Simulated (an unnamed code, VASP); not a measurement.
## Hf2CF2: VASP beside the unnamed code

One calculation is typed for both programs; each brings its own data sets. How far apart do they land? The cell is taken from a series of runs on this material, whose earlier steps may have relaxed, scaled, displaced or heated it; both programs get it as it stands.

Program: the unnamed code. Level of theory: plane waves, with VASP 6.6.1 beside it; PBE. Results are calculated unless marked as measured.

### 1. The structure

The cell holds 5 atoms: 1 C, 2 Hf and 2 F. Its edges and angles: a = 3.260 Å, b = 3.260 Å, c = 20.000 Å, α = 90.0°, β = 90.0°, γ = 120.0°. Vacuum lies along c.

As a file:

```xyz
5
Lattice="3.2600 0.0000 0.0000 -1.6300 2.8232 0.0000 0.0000 0.0000 20.0000" Properties=species:S:1:pos:R:3
C     0.0000    0.0000   10.0000
Hf    0.0000    1.8822   11.2000
Hf    1.6300    0.9411    8.8000
F     1.6300    0.9411   12.3500
F     0.0000    1.8822    7.6500
```

### 2. VASP: single point, PBE

With cell and atoms fixed, the geometry can't cause a difference; cores, projectors, grids and the points listed under the comparison can.

Lines of VASP's logs that name or quote its potential files are left out.

The input, INCAR:

```
SYSTEM = Hf2CF2
PREC = Accurate
ENCUT = 520
EDIFF = 1E-06
NELM = 120
ISMEAR = 0
SIGMA = 0.1
LREAL = .FALSE.
ALGO = Normal
GGA = PE
NBANDS = 25
LASPH = .TRUE.
LORBIT = 11
LWAVE = .FALSE.
LCHARG = .FALSE.
ISIF = 2
LDIPOL = .TRUE.
IDIPOL = 3
DIPOL = 0.5 0.5 0.5
LVHAR = .TRUE.
GGA_COMPAT = .FALSE.
NELMDL = -8
KPAR = 2
```

The input, POSCAR:

```
Hf2CF2
1.0
    3.2600000000      0.0000000000      0.0000000000
   -1.6300000000      2.8232400000      0.0000000000
    0.0000000000      0.0000000000     20.0000000000
C Hf F
1 2 2
Direct
    0.0000000000      0.0000000000      0.5000000000
    0.3333333333      0.6666666667      0.5600000000
    0.6666666667      0.3333333333      0.4400000000
    0.6666666667      0.3333333333      0.6175000000
    0.3333333333      0.6666666667      0.3825000000
```

The input, KPOINTS:

```
Automatic mesh
0
Gamma
6 6 1
0 0 0
```

PAW data sets: C, Hf_pv and F (PBE family, release 64).

The run is started by

```
> mpirun -np 2 vasp_std
```

Numbers of over 12 decimals in the logs are rounded to 6 here.

Output:

```text
[banner, memory and clock lines left out]
running    2 mpi-ranks, on    1 nodes
 distrk:  each k-point on    1 cores,    2 groups
 distr:  one band on    1 cores,    1 groups

 POSCAR found type information on POSCAR C HfF
 POSCAR found :  3 types and       5 ions
 LDA part: xc-table for (Slater+PW92), standard interpolation
 POSCAR, INCAR and KPOINTS ok, starting setup
 FFT: planning ... GRIDC
 FFT: planning ... GRID_SOFT
 FFT: planning ... GRID
 WAVECAR not read
 entering main loop
       N       E                     dE             d eps       ncg     rms          rms(c)
DAV:   1     0.265735793390E+03    0.26574E+03   -0.20729E+04   422   0.130E+03
DAV:   2    -0.278832724522E+02   -0.29362E+03   -0.29050E+03   431   0.320E+02
DAV:   3    -0.505588942260E+02   -0.22676E+02   -0.22552E+02   427   0.857E+01
DAV:   4    -0.509488480021E+02   -0.38995E+00   -0.38887E+00   468   0.128E+01
DAV:   5    -0.509583225296E+02   -0.94745E-02   -0.94681E-02   468   0.184E+00
DAV:   6    -0.509586927559E+02   -0.37023E-03   -0.37012E-03   484   0.355E-01
DAV:   7    -0.509587062890E+02   -0.13533E-04   -0.13531E-04   460   0.637E-02
DAV:   8    -0.509587069760E+02   -0.68695E-06   -0.68712E-06   460   0.141E-02    0.756E+01
DAV:   9    -0.436998029488E+02    0.72589E+01   -0.34755E+01   411   0.284E+01    0.510E+01
DAV:  10    -0.434761534996E+02    0.22365E+00   -0.27567E+00   451   0.101E+01    0.819E+00
DAV:  11    -0.434256391760E+02    0.50514E-01   -0.30583E-01   468   0.275E+00    0.171E+00
DAV:  12    -0.434121005243E+02    0.13539E-01   -0.23235E-02   475   0.867E-01    0.889E-01
DAV:  13    -0.434066182813E+02    0.54822E-02   -0.56982E-03   476   0.478E-01    0.410E-01
DAV:  14    -0.434030470350E+02    0.35712E-02   -0.35397E-03   468   0.292E-01    0.230E-01
[...]
DAV:  19    -0.434040318733E+02   -0.20002E-03   -0.14797E-05   378   0.154E-02    0.245E-02
DAV:  20    -0.434041824426E+02   -0.15057E-03   -0.13381E-05   362   0.144E-02    0.843E-03
DAV:  21    -0.434042532555E+02   -0.70813E-04   -0.63630E-06   355   0.893E-03    0.110E-02
DAV:  22    -0.434043070000E+02   -0.53744E-04   -0.37888E-06   386   0.722E-03    0.912E-03
DAV:  23    -0.434043358842E+02   -0.28884E-04   -0.22977E-06   354   0.444E-03    0.197E-03
DAV:  24    -0.434043429924E+02   -0.71082E-05   -0.16296E-07   346   0.191E-03    0.186E-03
DAV:  25    -0.434043468970E+02   -0.39046E-05   -0.16473E-07   313   0.113E-03    0.385E-04
DAV:  26    -0.434043471709E+02   -0.27394E-06   -0.16817E-08   330   0.495E-04
   1 F= -.43404347E+02 E0= -.43398600E+02  d E =-.114944E-01
```

From OUTCAR (step 2):

```text
ion  position               nearest neighbor table
   1  0.000  0.000  0.500-   2 2.23   3 2.23   3 2.23   2 2.23   3 2.23   2 2.23
   2  0.333  0.667  0.560-   4 2.21   4 2.21   4 2.21   1 2.23   1 2.23   1 2.23   3 3.05   3 3.05
                             3 3.05
   3  0.667  0.333  0.440-   5 2.21   5 2.21   5 2.21   1 2.23   1 2.23   1 2.23   2 3.05   2 3.05
                             2 3.05
   4  0.667  0.333  0.617-   2 2.21   2 2.21   2 2.21
   5  0.333  0.667  0.383-   3 2.21   3 2.21   3 2.21

  LATTYP: Found a hexagonal cell.
 ALAT       =     3.2600000000
 C/A-ratio  =     6.1349693252

 Subroutine GETGRP returns: Found 12 space group operations
 (whereof 12 operations were pure point group operations)

The static configuration has the point symmetry D_3d.

 Found      7 irreducible k-points:

   k-points           NKPTS =      7   k-points in BZ     NKDIM =      7   number of bands    NBANDS=     25

   dimension x,y,z NGX =    24 NGY =   24 NGZ =  150
   dimension x,y,z NGXF=    48 NGYF=   48 NGZF=  300

   ENCUT  =  520.0 eV  38.22 Ry    6.18 a.u.   6.06  6.06 37.19*2*pi/ulx,y,z

   NELECT =      38.0000    total number of electrons

 k-points in reciprocal lattice and weights: Automatic mesh
   0.00000000  0.00000000  0.00000000       0.028
   0.16666667  0.00000000  0.00000000       0.167
   0.33333333  0.00000000  0.00000000       0.167
   0.50000000  0.00000000  0.00000000       0.083
   0.16666667  0.16666667  0.00000000       0.167
   0.33333333  0.16666667  0.00000000       0.333
   0.33333333  0.33333333  0.00000000       0.056

 dipolmoment           0.000000      0.000000     -0.000000 electrons x Angstroem

 average (electrostatic) potential at core
       1 -53.8444       2 -42.3371       3 -42.3371       4 -82.5049       5 -82.5049

 E-fermi :   0.5900

 k-point     1 :       0.0000    0.0000    0.0000
  band No.  band energies     occupation
    ...
     14      -7.9027      2.00000
     15      -7.5475      2.00000
     16      -4.1533      2.00000
     17      -2.5136      2.00000
     18      -2.5136      2.00000
     19       0.9337      0.00000
     20       0.9337      0.00000
     21       1.3359      0.00000
     22       1.5202      0.00000
     23       1.7379      0.00000
    ...

 k-point     2 :       0.1667    0.0000    0.0000
  band No.  band energies     occupation
    ...
     15      -7.3887      2.00000
     16      -3.8316      2.00000
     17      -3.3618      2.00000
     18      -2.6372      2.00000
     19       0.0993      2.00000
     20       1.6120      0.00000
     21       1.6140      0.00000
     22       2.0023      0.00000
     23       2.0955      0.00000
     24       3.4900      0.00000
    ...

 k-point     3 :       0.3333    0.0000    0.0000
  band No.  band energies     occupation
    ...
     15      -7.7162      2.00000
     16      -4.1753      2.00000
     17      -3.2995      2.00000
     18      -2.6875      2.00000
     19      -1.0055      2.00000
     20       2.4194      0.00000
     21       2.9335      0.00000
     22       3.2075      0.00000
     23       3.3589      0.00000
     24       4.0487      0.00000
    ...

  Total        3.1662625      3.1662562      5.3038300     -0.0000000      0.0000000      0.0000000
  in kB       27.5589146     27.5588596     46.1641437     -0.0000000      0.0000000      0.0000000
  external PRESSURE =      33.7606393 kB  Pullay stress =       0.0000000 kB

  energy-cutoff  :      520.00
  volume of cell :      184.08
      direct lattice vectors                 reciprocal lattice vectors
     3.260000000  0.000000000  0.000000000     0.306748466  0.177101486  0.000000000
    -1.630000000  2.823240000  0.000000000     0.000000000  0.354202972  0.000000000
     0.000000000  0.000000000 20.000000000     0.000000000  0.000000000  0.050000000

 POSITION                                       TOTAL-FORCE (eV/Angst)
 -----------------------------------------------------------------------------------
      0.00000      0.00000     10.00000         0.000000      0.000000      0.000000
     -0.00000      1.88216     11.20000        -0.000000      0.000000     -1.936950
      1.63000      0.94108      8.80000         0.000000     -0.000000      1.936950
      1.63000      0.94108     12.35000         0.000000     -0.000000      2.138754
     -0.00000      1.88216      7.65000         0.000000      0.000000     -2.138754
 -----------------------------------------------------------------------------------
    total drift:                                0.000000     -0.000000      0.000000

  FREE ENERGIE OF THE ION-ELECTRON SYSTEM (eV)
  ---------------------------------------------------
  free  energy   TOTEN  =       -43.4043471709 eV

  energy  without entropy=      -43.3928527933  energy(sigma->0) =      -43.39859998

 vacuum level on the upper side and lower side of the slab         3.033         3.033

 total charge
# of ion       s       p       d       tot
------------------------------------------
    1        0.866   1.599   0.000   2.465
    2        0.300   6.517   1.798   8.616
    3        0.300   6.517   1.798   8.616
    4        1.737   4.390   0.000   6.127
    5        1.737   4.390   0.000   6.127
--------------------------------------------------
tot          4.941  23.413   3.596  31.951

[... 3 further parts left out ...]
```

The run ends at a pressure of 3.38 GPa, with forces up to 2.1 eV/Å.

### 3. The unnamed code: single point, PBE

The unnamed code runs on its default PAW (the set named soft_2) files.

The same cell, functional, mesh and smearing now go to the unnamed code, which takes its cutoff from its data sets.

The input, input.yaml:

```yaml
crystal:
  lattice:
    - [3.26, 0.0, 0.0]
    - [-1.63, 2.82324, 0.0]
    - [0.0, 0.0, 20.0]
  atoms:
    - { symbol: C, position: [0.0, 0.0, 0.5] }
    - { symbol: Hf, position: [0.333333, 0.666667, 0.56] }
    - { symbol: Hf, position: [0.666667, 0.333333, 0.44] }
    - { symbol: F, position: [0.666667, 0.333333, 0.6175] }
    - { symbol: F, position: [0.333333, 0.666667, 0.3825] }
  periodic: [true, true, false]
kpoints:
  mp_grid: { grid: [6, 6, 1] }
hamiltonian:
  xc: pbe
scf:
  occupations: { method: gaussian, width: 0.1 }
output:
  forces: true
  stress: true
  eigenvalues: true
```

The run is started by

```
> dft run input.yaml --threads 4 --pin off --max-ram 14336MiB --backend cpu --events-out ev --progress --plain --runs-dir out
```

Output:

```text
Warning: crystal.periodic: the lattice vector that does not repeat stood 0.000° off the slab's normal, 20.000 Å along it as the deck builds it. The run solves the slab on a vector along the normal, 33.200 Å long, with every atom where it was (on the deck's vector they left 15.30 Å outside them, and the widest stretch free of ions among them is 1.20 Å). A fractional position that the run reports is one of the run's ce [...]
Warning: the atoms were moved onto the symmetric positions of the space group found under crystal.symmetry.tolerance 1.0e-5 (fractional; no operation is sought that the atoms, as they stand in a round, miss by more than twice it, and no atom is moved by as much as it), and the run uses the moved positions. Before a round's move an operation carried an atom to 3.26e-6 Å from where it should land, the largest such dist [...]
crystal.periodic: the lattice vector that does not repeat stood 0.000° off the slab's normal, 20.000 Å along it as the deck builds it. The run solves the slab on a vector along the normal, 33.200 Å long, with every atom where it was (on the deck's vector they left 15.30 Å outside them, and the widest stretch free of ions among them is 1.20 Å). A fractional position that the run reports is one of the run's cell, which [...]
Engine: dft, aarch64-unknown-linux-gnu
Pseudopotentials: kind: paw
Pseudopotential: C, paw, valence charge 4, recommended cutoff 420 eV (normal), C.paw
Pseudopotential: Hf, paw, valence charge 26, recommended cutoff 420 eV (normal), Hf.paw
Pseudopotential: F, paw, valence charge 7, recommended cutoff 420 eV (normal), F.paw
Functional definition: PBE
  parameter kappa = 0.804
  parameter beta = 0.066725
  exchange = pbe_x(kappa = kappa, mu = beta*pi^2/3)
  correlation = pbe_c(beta = beta)
Crystal: 5 atoms, lattice volume = 305.565 Å³
Basis set: ecut = 420 eV, 6087 PW (Γ), exchange–correlation on 48×48×450 points (8 copies of the dense FFT grid, shifted against one another)
Bands: 42, of which v1, the nominal top of the filled ones, is band 35 counted from 1 (34 counted from 0)
Symmetry: 12 space group operations
Space group: P-3m1 (ITA 164), of the structure as read, at distance tolerance 6.7e-5 Å
k-points: 7 of 36
Non-local potential: C, projectors of the file, l = 0: 2, l = 1: 2, l = 2: 1
Non-local potential: Hf, projectors of the file, l = 0: 3, l = 1: 2, l = 2: 2, l = 3: 3
Non-local potential: F, projectors of the file, l = 0: 2, l = 1: 2, l = 2: 1
PAW form: soft (Blöchl's): semilocal exchange-correlation on the pseudo side does not see the compensation charge
PAW one-centre angular grid: C, 110 points (default); XC on 64 Gauss nodes
PAW one-centre angular grid: Hf, 590 points (default); XC on 64 Gauss nodes
PAW one-centre angular grid: F, 110 points (default); XC on 64 Gauss nodes
Initial density: superposition of atomic densities (neutral atoms: chi_scale 0, normalization atom), corrected by the library's trained network
Initial wavefunctions: pseudopotential atomic-orbital guess
Functional: x = pbe(κ = 0.804, μ = 0.219515), c = pbe(β = 0.066725)
SCF iter   1: F=—  HF=-33315.263049 eV  |F-HF|=—  |Δ(HF+E_count)|=         —  Δρ=3.53e-3  dr2=5.29e-2  ethr=1.77e-3  ⟨swp⟩=10.1  Hψ=1622  notcnv=0
preconditioner: auto → LDOS  [insulator: Δε(μ)=0.330 eV  Ē_g=17.982 eV  σ=0.100 eV  W_gap=0.53  n_scr=22 (ndim 8)  ℏωp=17.3 eV  f_vac=0.787  D(μ)=2.17/eV (n_scr^D=10)  ε∞_Penn≈1.9  β→1.0]
SCF iter   2: F=—  HF=-33315.259597 eV  |F-HF|=—  |Δ(HF+E_count)|=   3.45e-3  Δρ=3.51e-3  dr2=2.54e-2  ethr=7.55e-5  ⟨swp⟩=3.3  Hψ=863  notcnv=0  defer=14
SCF iter   3: F=—  HF=-33315.253113 eV  |F-HF|=—  |Δ(HF+E_count)|=   6.48e-3  Δρ=6.10e-4  dr2=1.75e-3  ethr=3.63e-5  ⟨swp⟩=2.1  Hψ=552  notcnv=0  defer=14
SCF iter   4: F=—  HF=-33315.252562 eV  |F-HF|=—  |Δ(HF+E_count)|=   5.50e-4  Δρ=1.81e-4  dr2=9.18e-5  ethr=2.49e-6  ⟨swp⟩=4.1  Hψ=848  notcnv=0  defer=14
SCF iter   5: F=—  HF=-33315.252369 eV  |F-HF|=—  |Δ(HF+E_count)|=   1.93e-4  Δρ=7.55e-5  dr2=1.86e-5  ethr=1.31e-7  ⟨swp⟩=3.0  Hψ=668  notcnv=0  defer=14
SCF iter   6: F=—  HF=-33315.252420 eV  |F-HF|=—  |Δ(HF+E_count)|=   5.13e-5  Δρ=3.40e-5  dr2=6.80e-6  ethr=2.66e-8  ⟨swp⟩=3.1  Hψ=708  notcnv=0  defer=14
SCF iter   7: F=—  HF=-33315.252424 eV  |F-HF|=—  |Δ(HF+E_count)|=   3.48e-6  Δρ=1.13e-5  dr2=4.32e-7  ethr=9.71e-9  ⟨swp⟩=2.9  Hψ=561  notcnv=0  defer=14
SCF iter   8: F=-33315.252424 eV  HF=-33315.252424 eV  |F-HF|=1.25e-7  |Δ(HF+E_count)|=   4.77e-7  Δρ=1.80e-6  dr2=5.57e-9  ethr=1.43e-10  ⟨swp⟩=20.1  Hψ=2293  notcnv=0
SCF 1 converged in 8 iterations: F = -33315.252424 eV  dr2 = 5.57e-9
  greatest PAW one-centre occupation: 0.998 electrons in one spin orbital (limit 2), on the Hf atom at site 2 (counted from 0), in its partial waves of l = 0
SCF converged after 8 iterations
Free energy (F): -33315.252424 eV
Harris-Foulkes:  -33315.252424 eV  (|F-HF|=1.25e-7)
Internal energy: -33315.240831 eV  (E = F + TS)
E sigma→0 (E₀):  -33315.246628 eV
Entropy (-TS):   -0.011593 eV (-2.319 meV/atom)
Fermi energy:    -2.428211 eV
--- Per-component energies (eV) ---
  E_band       = -1403.797933
  E_kinetic    = 1359.110728
  E_local      = -325924.189740  (includes V_loc(G=0)·N_el)
  E_nonlocal   = -2313.404688
  E_hartree    = 161784.286588
  E_xc         = -811.101470
  E_vxc        = -801.358364  (∫ρ·V_xc dr)
  E_paw        = -14355.831326  (= ΣΔE_a)
  E_vpaw       = 2707.477492  (= ΣTr[D̂ρ^β])
  E_aug_tail   = 0.004146  (compensation charges beyond the density's cutoff)
  E_ewald      = 146945.884931
  E_smearing   = -0.011593  (= −TS)
  E_closure    = -0.000000  (closes the sum)
  Σ components = -33315.252424   (vs F -33315.252424, Δ=0.00e0)
--- Forces (eV/Å), atoms counted from 1 ---
  atom   1  C     -0.00000000     0.00000000     0.00000000
  atom   2  Hf     0.00000000     0.00000000    -1.97217985
  atom   3  Hf    -0.00000000    -0.00000000     1.97217985
  atom   4  F      0.00000000    -0.00000000     2.30542900
  atom   5  F     -0.00000000     0.00000000    -2.30542900
  max |Σ_I F_I| component: 8.88e-16 eV/Å
--- 2D stress c σ (N/m, compression-positive) ---
        6.990435       0.000000       0.000000
        0.000000       6.990435       0.000000
        0.000000       0.000000       0.000000
  P = ½ c Tr σ = 6.9904 N/m
--- Band table (eV; the first three rows and the last of 7) ---
  k-point 0: bands = [... 31 lower, -7.1162, -5.5070, -5.5070, -2.1012, -2.1012, -1.6901 (-1.6901°), -1.5074 (-1.5074°), -1.2860 (-1.2861°), ... 3 higher]
  k-point 1: bands = [... 31 lower, -6.8130, -6.3711, -5.6429, -2.9248, -1.4172 (-1.4172°), -1.4012 (-1.4011°), -1.0249 (-1.0249°), -0.9339 (-0.9339°), ... 3 higher]
  k-point 2: bands = [... 31 lower, -7.1958, -6.3204, -5.7059, -4.0322, -0.5939, -0.0924, 0.1782 (0.1782°), 0.3350 (0.3350°), ... 3 higher]
  k-point 6: bands = [... 31 lower, -7.0631, -7.0631, -6.1390, -1.8757, -0.9046, -0.9046, 0.7026, 1.2664, ... 3 higher]
  ° read free of the cell's end (the report's vacuum.weakly_bound_levels)
  °? not known for the slab's own: over its row's bound_up_to_ev there, or no deeper under its free states than its continued_xc_part_ev in size
```

The job ended after 1.6 s (4 threads of Arm Neoverse V2, shared host; peak memory 0.69 GiB).

### 4. Differences

Known differences besides the potentials themselves: the unnamed code cuts the interaction across the vacuum, VASP repeats the sheet with a dipole correction (LDIPOL); the data sets hold 70 valence electrons in the unnamed code (on its default PAW (the set named soft_2) files) and 38 in VASP; the cutoff is 420 eV in the unnamed code and 520 eV in VASP. Total energies have different zeros and are not compared.

Forces (eV/Å; atoms numbered as in POSCAR):

```tsv
atom	unnamed code x, y, z	VASP x, y, z
C1	0.000, 0.000, 0.000	0.000, 0.000, 0.000
Hf2	0.000, 0.000, -1.972	0.000, 0.000, -1.937
Hf3	0.000, 0.000, 1.972	0.000, 0.000, 1.937
F4	0.000, 0.000, 2.305	0.000, 0.000, 2.139
F5	0.000, 0.000, -2.305	0.000, 0.000, -2.139
```

The forces differ by 62 meV/Å r.m.s., which is 5.9 % of the r.m.s. force of 1.054 eV/Å (both taken over all components). Where the cell holds vacuum, a pressure given here is an average over it and none of the material.

### 5. What the set-up changes

Further runs change the set-up of one program: the unnamed code's method, potentials or start, or VASP's data sets, cutoff or form of LDA. The table gives that difference for each run.

```tsv
run	r.m.s. force difference (meV/Å)
as above	62
VASP with the data sets C, Hf_sv and F	41
```

### 6. Summary of results

| Property | Result |
| --- | --- |
| r.m.s. force difference (single point, PBE) | 5.9 % of the r.m.s. force |

The r.m.s. force difference is 5.9 % of the r.m.s. force (single point, PBE), beyond the 3 % picked in this series as the mark of a large difference. The data sets hold unlike numbers of valence electrons (70 in the unnamed code and 38 in VASP), so part of the differences may come from the potentials. Single point, PBE, VASP with the data sets C, Hf_sv and F: r.m.s. force difference goes from 62 to 41 meV/Å. Such differences can come from data sets, numerical settings and the points named under the comparisons, not from the functional's error against experiment.

[Lines on the potential files, build, host, timing and source positions are cut from VASP's logs without a mark.]

[Logs are printed without paths, hosts, clocks, repeated set-up lines and the standing remarks that a program may print on its own settings, such as how far it seeks lower states.]

[Hosts, paths, dates, database ids (printed as entryN), source tags and the programs' standing remarks are cut or masked in the printed files.]

[VASP runs that did not converge can be left out without a line of their own.]
